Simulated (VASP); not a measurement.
Level of theory: PBEsol GGA, VASP's PBE PAW potentials (set 64) (plane waves; VASP).

The input files of a VASP run:

### KPOINTS
```
Automatic mesh
0
Gamma
7 7 7
0 0 0
```

INCAR:
```
NELM = 100   ! most electronic steps
EDIFF = 1E-7   ! SCF stop (eV)
PREC = Accurate
GGA = PS
SYSTEM = KMgH3
LASPH = .TRUE.   ! aspherical one-centre terms
NEDOS = 1001
LWAVE = .FALSE.
SIGMA = 0.01
ISMEAR = 0
ENCUT = 400
LOPTICS = .TRUE.
LREAL = .FALSE.
NBANDS = 33
LCHARG = .FALSE.
ALGO = Normal   ! blocked Davidson
CSHIFT = 0.1
```

POSCAR:
```
KMgH3
1
    3.9679854981    -0.0000000000     0.0000000000
    0.0000000000     3.9679854981     0.0000000000
    0.0000000000    -0.0000000000     3.9679854981
K Mg H
1 1 3
Direct
  0.0000000000   0.0000000000   0.0000000000
  0.5000000000   0.5000000000   0.5000000000
  0.5000000000   0.0000000000   0.5000000000
  0.0000000000   0.5000000000   0.5000000000
  0.5000000000   0.5000000000   0.0000000000
```

POTCAR, in this order: K_sv Mg H (PBE.64 set). Program: vasp_std.

Output

File OUTCAR:
```
 ion  position               nearest neighbor table
   1  0.000  0.000  0.000-   2 3.44   2 3.44   2 3.44   2 3.44   2 3.44   2 3.44   2 3.44   2 3.44
  LATTYP: Found a simple cubic cell.
 ALAT       =     3.9679854981
 Subroutine PRICEL returns:
 Original cell was already a primitive cell.
 Subroutine GETGRP returns: Found 48 space group operations
The static configuration has the point symmetry O_h .
The dynamic configuration has the point symmetry O_h .
 Subroutine INISYM returns: Found 48 space group operations
 Subroutine IBZKPT returns following result:
 Found     20 irreducible k-points:

 Following reciprocal coordinates:
            Coordinates               Weight
  0.000000  0.000000  0.000000      1.000000
  0.142857  0.000000  0.000000      6.000000
  0.285714  0.000000  0.000000      6.000000
  0.428571  0.000000  0.000000      6.000000
  0.142857  0.142857  0.000000     12.000000
  0.285714  0.142857  0.000000     24.000000
  0.428571  0.142857  0.000000     24.000000
  0.285714  0.285714  0.000000     12.000000
  0.428571  0.285714  0.000000     24.000000
  0.428571  0.428571  0.000000     12.000000
  0.142857  0.142857  0.142857      8.000000
  0.285714  0.142857  0.142857     24.000000
  0.428571  0.142857  0.142857     24.000000
  0.285714  0.285714  0.142857     24.000000
  0.428571  0.285714  0.142857     48.000000
  0.428571  0.428571  0.142857     24.000000
  0.285714  0.285714  0.285714      8.000000
  0.428571  0.285714  0.285714     24.000000
  0.428571  0.428571  0.285714     24.000000
  0.428571  0.428571  0.428571      8.000000
   k-points           NKPTS =     20   k-points in BZ     NKDIM =     20   number of bands    NBANDS=     33
   number of dos      NEDOS =   1001   number of ions     NIONS =      5
   total plane-waves  NPLWV =  21952
   dimension x,y,z NGX =    28 NGY =   28 NGZ =   28
   dimension x,y,z NGXF=    56 NGYF=   56 NGZF=   56
   ions per type =               1   1   3
   PREC   = accura    normal or accurate (medium, high low for compatibility)
   ISTART =      0    job   : 0-new  1-cont  2-samecut
   ICHARG =      2    charge: 1-file 2-atom 10-const
   ISPIN  =      1    spin polarized calculation?
   LNONCOLLINEAR =      F non collinear calculations
   LSORBIT =      F    spin-orbit coupling
   INIWAV =      1    electr: 0-lowe 1-rand  2-diag
   ENCUT  =  400.0 eV  29.40 Ry    5.42 a.u.   6.47  6.47  6.47*2*pi/ulx,y,z
   NELM   =    100;   NELMIN=  2; NELMDL= -5     # of ELM steps
   EDIFF  = 0.1E-06   stopping-criterion for ELM
   LREAL  =      F    real-space projection
   NLSPLINE    = F    spline interpolate recip. space projectors
   LMAXMIX     =    2 max onsite mixed and CHGCAR
   VOSKOWN=      0    Vosko Wilk Nusair interpolation
   EDIFFG = 0.1E-05   stopping-criterion for IOM
   NSW    =      0    number of steps for IOM
   NBLOCK =      1;   KBLOCK =      1    inner block; outer block
   IBRION =     -1    ionic relax: 0-MD 1-quasi-New 2-CG
   NFREE  =      0    steps in history (QN), initial steepest desc. (CG)
   ISIF   =      2    stress and relaxation
   ISYM   =      2    0-nonsym 1-usesym 2-fastsym
   TEIN   =    0.0    initial temperature
   TEBEG  =    0.0;   TEEND  =   0.0 temperature during run
   SMASS  =  -3.00    Nose mass-parameter (am)
   PSTRESS=    0.0 pullay stress
   NELECT =      14.0000    total number of electrons
   EFERMI =   0.00;   METHOD = LEGACY
   ISMEAR =     0;   SIGMA  =   0.01  broadening in eV -4-tet -1-fermi 0-gaus
   IALGO  =     38    algorithm
   LDIAG  =      T    sub-space diagonalisation (order eigenvalues)
   IMIX   =      4    mixing-type and parameters
     AMIX     =   0.40;   BMIX     =  1.00
     AMIX_MAG =   1.60;   BMIX_MAG =  1.00
     AMIN     =   0.10
...
```

### OSZICAR
```
       N       E                     dE             d eps       ncg     rms          rms(c)
DAV:   1     0.633482837504E+02    0.63348E+02   -0.42519E+03  1320   0.301E+02
DAV:   2    -0.128297211667E+02   -0.76178E+02   -0.70305E+02  1576   0.111E+02
DAV:   3    -0.150827142945E+02   -0.22530E+01   -0.22375E+01  1766   0.153E+01
DAV:   4    -0.151307822796E+02   -0.48068E-01   -0.48046E-01  1664   0.202E+00
DAV:   5    -0.151318488239E+02   -0.10665E-02   -0.10665E-02  1742   0.254E-01    0.607E+00
DAV:   6    -0.143609730920E+02    0.77088E+00   -0.13432E-01  1508   0.169E+00    0.408E+00
DAV:   7    -0.141139822095E+02    0.24699E+00   -0.27077E-01  1682   0.170E+00    0.159E+00
DAV:   8    -0.141189568526E+02   -0.49746E-02   -0.23783E-02  1654   0.593E-01    0.198E-01
DAV:   9    -0.141193837674E+02   -0.42691E-03   -0.61603E-04  1671   0.105E-01    0.945E-02
DAV:  10    -0.141194280520E+02   -0.44285E-04   -0.13636E-04  1591   0.410E-02    0.109E-02
DAV:  11    -0.141194312856E+02   -0.32336E-05   -0.67350E-06  1672   0.968E-03    0.795E-03
DAV:  12    -0.141194303842E+02    0.90141E-06   -0.78082E-07  1542   0.323E-03    0.175E-03
DAV:  13    -0.141194303851E+02   -0.89381E-09   -0.44538E-08  1328   0.590E-04
   1 F= -.14119430E+02 E0= -.14119430E+02  d E =-.206691E-43
 imaginary and real dielectric function
```

OUTCAR:
```
------------------------ aborting loop because EDIFF is reached ----------------------------------------
  FORCE on cell =-STRESS in cart. coord.  units (eV):
  Direction    XX          YY          ZZ          XY          YZ          ZX
  --------------------------------------------------------------------------------------
  Total       -0.0284907     -0.0284907     -0.0284907     -0.0000000     -0.0000000      0.0000000
  in kB       -0.7306403     -0.7306403     -0.7306403     -0.0000000     -0.0000000      0.0000000
  external PRESSURE =      -0.7306403 kB  Pullay stress =       0.0000000 kB
  volume of cell :       62.48
      direct lattice vectors                 reciprocal lattice vectors
     3.967985498  0.000000000  0.000000000     0.252017050  0.000000000  0.000000000
     0.000000000  3.967985498  0.000000000     0.000000000  0.252017050  0.000000000
     0.000000000  0.000000000  3.967985498     0.000000000  0.000000000  0.252017050
 POSITION                                       TOTAL-FORCE (eV/Angst)
 -----------------------------------------------------------------------------------
      0.00000      0.00000      0.00000         0.000000      0.000000      0.000000
      1.98399      1.98399      1.98399         0.000000      0.000000      0.000000
      1.98399      0.00000      1.98399         0.000000      0.000000      0.000000
      0.00000      1.98399      1.98399         0.000000      0.000000      0.000000
      1.98399      1.98399      0.00000         0.000000      0.000000      0.000000
 -----------------------------------------------------------------------------------
    total drift:                                0.000000     -0.000000     -0.000000
  FREE ENERGIE OF THE ION-ELECTRON SYSTEM (eV)
  ---------------------------------------------------
  free  energy   TOTEN  =       -14.1194303851 eV

  energy  without entropy=      -14.1194303851  energy(sigma->0) =      -14.11943039

 plasma frequency squared (from intraband transitions) (eV^2)
  --------------------------------------------------------------------------------------
       0.000       0.000      -0.000
       0.000       0.000       0.000
      -0.000       0.000       0.000

 plasma frequency squared (from interband transitions, int dw w eps(2)(w)) (eV^2)
  --------------------------------------------------------------------------------------
     251.514       0.000       0.000       0.000      -0.000       0.000
       0.000      -0.000     251.514       0.000       0.000       0.000
      -0.000      -0.000       0.000      -0.000     251.514       0.000
```
(Selected blocks of OUTCAR.)

The structure comes from a computed database's KMgH3 entry (Pm-3m); how it stands against other phases isn't given here. It was relaxed first.
